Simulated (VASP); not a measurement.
# 1T-HfTe2 monolayer and its bilayer, part 6 of 8

What are the lattice, gap and band positions of 1T-HfTe2 monolayer, and what does a second sheet change?

VASP 6.6.1, plane waves and PAW; the level of theory is named at each step.

So far. Step 6 (The slab in a field, field 0.1): Energy at zero smearing: -98.17629 eV. Step 8 (A rigid stacking): Energy at zero smearing: -196.59749 eV.

## Step 9: A rigid stacking

Level of this step: r2SCAN with rVV10; plane waves and PAW (Hf, Te) (VASP).

INCAR reads:

```
SYSTEM = HfTe2
PREC = Normal
ENCUT = 350
EDIFF = 1E-05
NELM = 120
ISMEAR = 0
SIGMA = 0.03
LREAL = .FALSE.
ALGO = Normal
METAGGA = R2SCAN
LUSE_VDW = .TRUE.
IVDW_NL = 2
BPARAM = 11.95
CPARAM = 0.0093
LASPH = .TRUE.
NBANDS = 22
LORBIT = 11
LWAVE = .FALSE.
LCHARG = .FALSE.
KPAR = 4
IDIPOL = 3
LDIPOL = .TRUE.
DIPOL = 0.5 0.5 0.5
```

POSCAR reads:

```
HfTe2
1.0
    3.9548727470      0.0000000000      0.0000000000
   -1.9774363735      3.4250202676      0.0000000000
    0.0000000000      0.0000000000     27.0815745384
Hf Te
2 4
Direct
    0.0000000000      0.0000000000      0.3783160300
    0.3333333300      0.6666666700      0.6216839700
    0.3333333300      0.6666666700      0.3138665400
    0.6666666700      0.3333333300      0.4427655100
    0.6666666700      0.3333333300      0.5572344900
    0.0000000000      1.0000000000      0.6861334600
```

KPOINTS reads:

```
Automatic mesh
0
Gamma
9 9 1
0 0 0
```

The projector-augmented-wave data sets are Hf and Te (PBE family, release 64).

On the command line:

```sh
$ mpirun -np 4 vasp_std
```

Log:

```text
[... set-up lines as in an earlier step ...]
 entering main loop
       N       E                     dE             d eps       ncg     rms          rms(c)
Total rVV10 correction in eV:      1.0981453    55.1086057
Total rVV10 correction in eV:      1.0981453    55.1086057
Total rVV10 correction in eV:      1.0981453    55.1086057
Total rVV10 correction in eV:      1.0981453    55.1086057
DAV:   1    -0.694507500120E+01   -0.69451E+01   -0.84847E+03   528   0.794E+02
DAV:   2    -0.182502034190E+03   -0.17556E+03   -0.16890E+03   784   0.157E+02
DAV:   3    -0.199110975662E+03   -0.16609E+02   -0.16403E+02   682   0.551E+01
DAV:   4    -0.199795003970E+03   -0.68403E+00   -0.68137E+00   826   0.125E+01
DAV:   5    -0.199808101184E+03   -0.13097E-01   -0.13090E-01   790   0.193E+00    0.152E+01
Total rVV10 correction in eV:      1.1039541    55.1089317
Total rVV10 correction in eV:      1.1039541    55.1089317
Total rVV10 correction in eV:      1.1039541    55.1089317
Total rVV10 correction in eV:      1.1039541    55.1089317
[...]
Total rVV10 correction in eV:      1.1154366    55.1086273
DAV:  20    -0.196115111380E+03   -0.18345E-04   -0.12287E-06   342   0.801E-03    0.121E-03
Total rVV10 correction in eV:      1.1154290    55.1086271
Total rVV10 correction in eV:      1.1154290    55.1086271
Total rVV10 correction in eV:      1.1154290    55.1086271
Total rVV10 correction in eV:      1.1154290    55.1086271
DAV:  21    -0.196115132846E+03   -0.21465E-04   -0.17355E-06   360   0.695E-03    0.602E-04
Total rVV10 correction in eV:      1.1154271    55.1086152
Total rVV10 correction in eV:      1.1154271    55.1086152
Total rVV10 correction in eV:      1.1154271    55.1086152
Total rVV10 correction in eV:      1.1154271    55.1086152
DAV:  22    -0.196115142784E+03   -0.99387E-05   -0.11124E-06   332   0.668E-03
Total rVV10 correction in eV:      1.1154274    55.1086078
Total rVV10 correction in eV:      1.1154274    55.1086078
Total rVV10 correction in eV:      1.1154274    55.1086078
Total rVV10 correction in eV:      1.1154274    55.1086078
Total rVV10 correction in eV:      1.1154261    55.1086119
Total rVV10 correction in eV:      1.1154261    55.1086119
Total rVV10 correction in eV:      1.1154261    55.1086119
Total rVV10 correction in eV:      1.1154261    55.1086119
   1 F= -.19611514E+03 E0= -.19611445E+03  d E =-.137616E-02
```

Elapsed: 93 s, on 4 MPI ranks of Intel Xeon 6975P-C (Granite Rapids), shared host; peak memory 1.5 GiB; 6 min of CPU time.

OUTCAR, selected parts (step 9):

```text
  Total        0.1107957      0.1107957      3.8446662      0.0000000      0.0000000      0.0000000
  in kB        0.4839094      0.4839094     16.7918927      0.0000000      0.0000000      0.0000000
  external PRESSURE =       5.9199038 kB  Pullay stress =       0.0000000 kB

 POSITION                                       TOTAL-FORCE (eV/Angst)
 -----------------------------------------------------------------------------------
      0.00000      0.00000     10.24539         0.000000      0.000000      0.031579
     -0.00000      2.28335     16.83618        -0.000000     -0.000000     -0.031579
     -0.00000      2.28335      8.50000         0.000000     -0.000000     -0.016443
      1.97744      1.14167     11.99079        -0.000000      0.000000     -1.279629
      1.97744      1.14167     15.09079         0.000000      0.000000      1.279629
      0.00000      0.00000     18.58157        -0.000000      0.000000      0.016443
 -----------------------------------------------------------------------------------
    total drift:                               -0.000006      0.000004     -0.000002

  FREE ENERGIE OF THE ION-ELECTRON SYSTEM (eV)
  ---------------------------------------------------
  free  energy   TOTEN  =      -196.1151427845 eV

  energy  without entropy=     -196.1137666291  energy(sigma->0) =     -196.11445471

[... 2 parts as in an earlier step ...]

[... 1 further part left out ...]
[key lines of the parts left out:]
E-fermi :   0.1633
```

Energy at zero smearing: -196.11445 eV.

## Step 10: A rigid stacking

INCAR is that of step 9.

POSCAR reads:

```
HfTe2
1.0
    3.9548727470      0.0000000000      0.0000000000
   -1.9774363735      3.4250202676      0.0000000000
    0.0000000000      0.0000000000     27.0815745384
Hf Te
2 4
Direct
    0.0000000000      0.0000000000      0.3783160300
    0.6666666700      0.3333333300      0.6216839700
    0.3333333300      0.6666666700      0.3138665400
    0.6666666700      0.3333333300      0.4427655100
    1.0000000000      0.0000000000      0.5572344900
    0.3333333300      0.6666666700      0.6861334600
```

KPOINTS is that of step 9.

On the command line:

```sh
$ mpirun -np 4 vasp_std
```

Log:

```text
[... set-up lines as in an earlier step ...]
 entering main loop
       N       E                     dE             d eps       ncg     rms          rms(c)
Total rVV10 correction in eV:      1.0934986    55.1086065
Total rVV10 correction in eV:      1.0934986    55.1086065
Total rVV10 correction in eV:      1.0934986    55.1086065
Total rVV10 correction in eV:      1.0934986    55.1086065
DAV:   1    -0.769241333294E+01   -0.76924E+01   -0.84643E+03   528   0.794E+02
DAV:   2    -0.183675233644E+03   -0.17598E+03   -0.17111E+03   806   0.157E+02
DAV:   3    -0.199559666094E+03   -0.15884E+02   -0.15732E+02   656   0.540E+01
DAV:   4    -0.200209459149E+03   -0.64979E+00   -0.64741E+00   820   0.122E+01
DAV:   5    -0.200221849644E+03   -0.12390E-01   -0.12382E-01   806   0.193E+00    0.148E+01
Total rVV10 correction in eV:      1.0990100    55.1091193
Total rVV10 correction in eV:      1.0990100    55.1091193
Total rVV10 correction in eV:      1.0990100    55.1091193
Total rVV10 correction in eV:      1.0990100    55.1091193
[...]
Total rVV10 correction in eV:      1.1076984    55.1086253
DAV:  21    -0.196530391116E+03   -0.16320E-04   -0.87602E-07   318   0.799E-03    0.811E-04
Total rVV10 correction in eV:      1.1076971    55.1086180
Total rVV10 correction in eV:      1.1076971    55.1086180
Total rVV10 correction in eV:      1.1076971    55.1086180
Total rVV10 correction in eV:      1.1076971    55.1086180
DAV:  22    -0.196530408307E+03   -0.17191E-04   -0.15497E-06   364   0.689E-03    0.103E-03
Total rVV10 correction in eV:      1.1076966    55.1086138
Total rVV10 correction in eV:      1.1076966    55.1086138
Total rVV10 correction in eV:      1.1076966    55.1086138
Total rVV10 correction in eV:      1.1076966    55.1086138
DAV:  23    -0.196530412652E+03   -0.43450E-05   -0.44395E-07   288   0.483E-03
Total rVV10 correction in eV:      1.1076959    55.1086075
Total rVV10 correction in eV:      1.1076959    55.1086075
Total rVV10 correction in eV:      1.1076959    55.1086075
Total rVV10 correction in eV:      1.1076959    55.1086075
Total rVV10 correction in eV:      1.1076954    55.1086101
Total rVV10 correction in eV:      1.1076954    55.1086101
Total rVV10 correction in eV:      1.1076954    55.1086101
Total rVV10 correction in eV:      1.1076954    55.1086101
   1 F= -.19653041E+03 E0= -.19652984E+03  d E =-.114269E-02
```

Elapsed: 96 s, on 4 MPI ranks; peak memory 1.6 GiB.

OUTCAR, selected parts (step 10):

```text
  Total        0.1292152      0.1292152      1.1121568     -0.0000000      0.0000000      0.0000000
  in kB        0.5643581      0.5643581      4.8574354     -0.0000000      0.0000000      0.0000000
  external PRESSURE =       1.9953839 kB  Pullay stress =       0.0000000 kB

 POSITION                                       TOTAL-FORCE (eV/Angst)
 -----------------------------------------------------------------------------------
      0.00000      0.00000     10.24539        -0.000000      0.000000     -0.033121
      1.97744      1.14167     16.83618         0.000000     -0.000000      0.033121
     -0.00000      2.28335      8.50000         0.000000     -0.000000     -0.022676
      1.97744      1.14167     11.99079        -0.000000      0.000000     -0.242895
      0.00000      0.00000     15.09079         0.000000      0.000000      0.242895
     -0.00000      2.28335     18.58157        -0.000000      0.000000      0.022676
 -----------------------------------------------------------------------------------
    total drift:                                0.000007     -0.000004      0.000001

  FREE ENERGIE OF THE ION-ELECTRON SYSTEM (eV)
  ---------------------------------------------------
  free  energy   TOTEN  =      -196.5304126517 eV

  energy  without entropy=     -196.5292699585  energy(sigma->0) =     -196.52984131

[... 2 parts as in an earlier step ...]

[... 1 further part left out ...]
[key lines of the parts left out:]
E-fermi :   0.2036
```

Energy at zero smearing: -196.52984 eV.

## Step 11: A rigid stacking

INCAR is that of step 10.

POSCAR reads:

```
HfTe2
1.0
    3.9548727470      0.0000000000      0.0000000000
   -1.9774363735      3.4250202676      0.0000000000
    0.0000000000      0.0000000000     27.0815745384
Hf Te
2 4
Direct
    0.0000000000      0.0000000000      0.3783160300
    0.0000000000      0.0000000000      0.6216839700
    0.3333333300      0.6666666700      0.3138665400
    0.6666666700      0.3333333300      0.4427655100
    0.6666666700      0.3333333300      0.5572344900
    0.3333333300      0.6666666700      0.6861334600
```

KPOINTS is that of step 10.

On the command line:

```sh
$ mpirun -np 4 vasp_std
```

Log:

```text
[... set-up lines as in an earlier step ...]
 entering main loop
       N       E                     dE             d eps       ncg     rms          rms(c)
Total rVV10 correction in eV:      1.0981556    55.1086066
Total rVV10 correction in eV:      1.0981556    55.1086066
Total rVV10 correction in eV:      1.0981556    55.1086066
Total rVV10 correction in eV:      1.0981556    55.1086066
DAV:   1    -0.657924882911E+01   -0.65792E+01   -0.84764E+03   528   0.794E+02
DAV:   2    -0.182619413813E+03   -0.17604E+03   -0.17008E+03   782   0.157E+02
DAV:   3    -0.199087117657E+03   -0.16468E+02   -0.16263E+02   666   0.552E+01
DAV:   4    -0.199799346416E+03   -0.71223E+00   -0.71031E+00   866   0.127E+01
DAV:   5    -0.199808580423E+03   -0.92340E-02   -0.92284E-02   774   0.180E+00    0.152E+01
Total rVV10 correction in eV:      1.1038830    55.1091829
Total rVV10 correction in eV:      1.1038830    55.1091829
Total rVV10 correction in eV:      1.1038830    55.1091829
Total rVV10 correction in eV:      1.1038830    55.1091829
[...]
Total rVV10 correction in eV:      1.1151515    55.1086282
DAV:  21    -0.196118930114E+03   -0.16545E-04   -0.93590E-07   342   0.753E-03    0.443E-04
Total rVV10 correction in eV:      1.1151518    55.1086164
Total rVV10 correction in eV:      1.1151518    55.1086164
Total rVV10 correction in eV:      1.1151518    55.1086164
Total rVV10 correction in eV:      1.1151518    55.1086164
DAV:  22    -0.196118946423E+03   -0.16309E-04   -0.16880E-06   390   0.714E-03    0.575E-04
Total rVV10 correction in eV:      1.1151508    55.1086113
Total rVV10 correction in eV:      1.1151508    55.1086113
Total rVV10 correction in eV:      1.1151508    55.1086113
Total rVV10 correction in eV:      1.1151508    55.1086113
DAV:  23    -0.196118948448E+03   -0.20259E-05   -0.31346E-07   306   0.423E-03
Total rVV10 correction in eV:      1.1151510    55.1086088
Total rVV10 correction in eV:      1.1151510    55.1086088
Total rVV10 correction in eV:      1.1151510    55.1086088
Total rVV10 correction in eV:      1.1151510    55.1086088
Total rVV10 correction in eV:      1.1151500    55.1086097
Total rVV10 correction in eV:      1.1151500    55.1086097
Total rVV10 correction in eV:      1.1151500    55.1086097
Total rVV10 correction in eV:      1.1151500    55.1086097
   1 F= -.19611895E+03 E0= -.19611812E+03  d E =-.166384E-02
```

Wall time 84 s (4 MPI ranks); peak memory 1.6 GiB.

Parts of OUTCAR (step 11):

```text
  Total        0.0003477      0.0003477      3.8822285      0.0000000      0.0000000      0.0000000
  in kB        0.0015188      0.0015188     16.9559491      0.0000000      0.0000000      0.0000000
  external PRESSURE =       5.6529955 kB  Pullay stress =       0.0000000 kB

 POSITION                                       TOTAL-FORCE (eV/Angst)
 -----------------------------------------------------------------------------------
      0.00000      0.00000     10.24539         0.000000     -0.000000      0.058141
      0.00000      0.00000     16.83618         0.000000     -0.000000     -0.058141
     -0.00000      2.28335      8.50000         0.000000      0.000000     -0.033086
      1.97744      1.14167     11.99079        -0.000000     -0.000000     -1.294698
      1.97744      1.14167     15.09079        -0.000000     -0.000000      1.294698
     -0.00000      2.28335     18.58157         0.000000     -0.000000      0.033086
 -----------------------------------------------------------------------------------
    total drift:                               -0.000009      0.000005      0.000000

  FREE ENERGIE OF THE ION-ELECTRON SYSTEM (eV)
  ---------------------------------------------------
  free  energy   TOTEN  =      -196.1189484485 eV

  energy  without entropy=     -196.1172846113  energy(sigma->0) =     -196.11811653

[... 2 parts as in an earlier step ...]

[... 1 further part left out ...]
[key lines of the parts left out:]
E-fermi :   0.1368
```

Energy at zero smearing: -196.11812 eV.

## Step 12: A rigid stacking

INCAR is that of step 11.

POSCAR reads:

```
HfTe2
1.0
    3.9548727470      0.0000000000      0.0000000000
   -1.9774363735      3.4250202676      0.0000000000
    0.0000000000      0.0000000000     27.0815745384
Hf Te
2 4
Direct
    0.0000000000      0.0000000000      0.3783160300
    0.3333333300      0.6666666700      0.6216839700
    0.3333333300      0.6666666700      0.3138665400
    0.6666666700      0.3333333300      0.4427655100
    0.0000000000      1.0000000000      0.5572344900
    0.6666666700      0.3333333300      0.6861334600
```

KPOINTS is that of step 11.

On the command line:

```sh
$ mpirun -np 4 vasp_std
```

Log:

```text
[... set-up lines as in an earlier step ...]
 entering main loop
       N       E                     dE             d eps       ncg     rms          rms(c)
Total rVV10 correction in eV:      1.0933478    55.1086045
Total rVV10 correction in eV:      1.0933478    55.1086045
Total rVV10 correction in eV:      1.0933478    55.1086045
Total rVV10 correction in eV:      1.0933478    55.1086045
DAV:   1    -0.771761595086E+01   -0.77176E+01   -0.84683E+03   528   0.794E+02
DAV:   2    -0.183451443817E+03   -0.17573E+03   -0.17102E+03   800   0.157E+02
DAV:   3    -0.199584459861E+03   -0.16133E+02   -0.15920E+02   676   0.544E+01
DAV:   4    -0.200240462428E+03   -0.65600E+00   -0.65390E+00   828   0.122E+01
DAV:   5    -0.200252666335E+03   -0.12204E-01   -0.12191E-01   782   0.190E+00    0.147E+01
Total rVV10 correction in eV:      1.0986791    55.1090811
Total rVV10 correction in eV:      1.0986791    55.1090811
Total rVV10 correction in eV:      1.0986791    55.1090811
Total rVV10 correction in eV:      1.0986791    55.1090811
[...]
Total rVV10 correction in eV:      1.1067904    55.1086058
DAV:  30    -0.196558040861E+03   -0.11659E-03   -0.29658E-05   428   0.236E-02    0.441E-01
Total rVV10 correction in eV:      1.1069326    55.1086038
Total rVV10 correction in eV:      1.1069326    55.1086038
Total rVV10 correction in eV:      1.1069326    55.1086038
Total rVV10 correction in eV:      1.1069326    55.1086038
DAV:  31    -0.196558145022E+03   -0.10416E-03   -0.23666E-05   512   0.266E-02    0.456E-01
Total rVV10 correction in eV:      1.1069789    55.1086039
Total rVV10 correction in eV:      1.1069789    55.1086039
Total rVV10 correction in eV:      1.1069789    55.1086039
Total rVV10 correction in eV:      1.1069789    55.1086039
DAV:  32    -0.196558140493E+03    0.45292E-05   -0.49811E-05   474   0.239E-02
Total rVV10 correction in eV:      1.1070300    55.1086062
Total rVV10 correction in eV:      1.1070300    55.1086062
Total rVV10 correction in eV:      1.1070300    55.1086062
Total rVV10 correction in eV:      1.1070300    55.1086062
Total rVV10 correction in eV:      1.1069743    55.1086069
Total rVV10 correction in eV:      1.1069743    55.1086069
Total rVV10 correction in eV:      1.1069743    55.1086069
Total rVV10 correction in eV:      1.1069743    55.1086069
   1 F= -.19655814E+03 E0= -.19655733E+03  d E =-.162205E-02
```

The job ended after 2.2 min (4 MPI ranks; peak memory 1.6 GiB; 8.7 min of CPU time).

OUTCAR, selected parts (step 12):

```text
  Total        0.1422124      0.1422124      0.7841138      0.0000000     -0.0000000      0.0000000
  in kB        0.6211240      0.6211240      3.4246810      0.0000000     -0.0000000      0.0000000
  external PRESSURE =       1.5556430 kB  Pullay stress =       0.0000000 kB

 POSITION                                       TOTAL-FORCE (eV/Angst)
 -----------------------------------------------------------------------------------
      0.00000      0.00000     10.24539         0.000000      0.000000     -0.068375
     -0.00000      2.28335     16.83618        -0.000000      0.000000     -0.018499
     -0.00000      2.28335      8.50000         0.000000     -0.000000      0.003343
      1.97744      1.14167     11.99079        -0.000000      0.000000     -0.147797
      0.00000      0.00000     15.09079        -0.000000     -0.000000      0.196818
      1.97744      1.14167     18.58157         0.000000      0.000000      0.034509
 -----------------------------------------------------------------------------------
    total drift:                               -0.000009      0.000006      0.034837

  FREE ENERGIE OF THE ION-ELECTRON SYSTEM (eV)
  ---------------------------------------------------
  free  energy   TOTEN  =      -196.5581404929 eV

  energy  without entropy=     -196.5565184382  energy(sigma->0) =     -196.55732947

[... 2 parts as in an earlier step ...]

[... 1 further part left out ...]
[key lines of the parts left out:]
E-fermi :   0.2851
```

Energy at zero smearing: -196.55733 eV.

(Continued in part 7 of 8.)

[Lines on the potential files, build, host, timing and source positions are cut from VASP's logs without a mark.]

[Logs are printed without paths, hosts, clocks, repeated set-up lines and the standing remarks that a program may print on its own settings, such as how far it seeks lower states.]

[Hosts, paths, dates, database ids (printed as entryN), source tags and the programs' standing remarks are cut or masked in the printed files.]

[Runs that stopped without an error message from VASP are left out.]

[In band tables of VASP the shares of atoms and orbitals are scaled to a sum of 1 inside the atoms' spheres.]
